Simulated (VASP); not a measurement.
A cell of Pt (fcc) near equilibrium:

```yaml
crystal:
  lattice:
    - [0.00000, 1.98298, 1.98298]
    - [1.98298, 0.00000, 1.98298]
    - [1.98298, 1.98298, 0.00000]
  atoms:
    - { symbol: Pt, position: [0.00000, 0.00000, 0.00000] }
```

These are PBE GGA, VASP's PBE PAW potentials (set 64) (plane waves; VASP) values and carry that method's errors.

```tsv
run	ΔE (meV/atom)	σxx	σyy	σzz	largest shear component, with its sign (GPa)	largest force (eV/Å)
as it is	0.0	0.08	0.08	0.08	0.00	0.000
after one change	4.0	3.51	3.51	5.19	0.00	0.000
```
Stress is in GPa, positive when the cell is compressed.

### Question
Which change was made?
A. uniaxial strain of -1.5 % along z
B. biaxial strain of -0.5 % in the xz plane
C. isotropic strain of -1.5 %
D. biaxial strain of +1.0 % in the yz plane

### Answer
A, uniaxial strain of -1.5 % along z

The compound is Pt in the fcc structure.
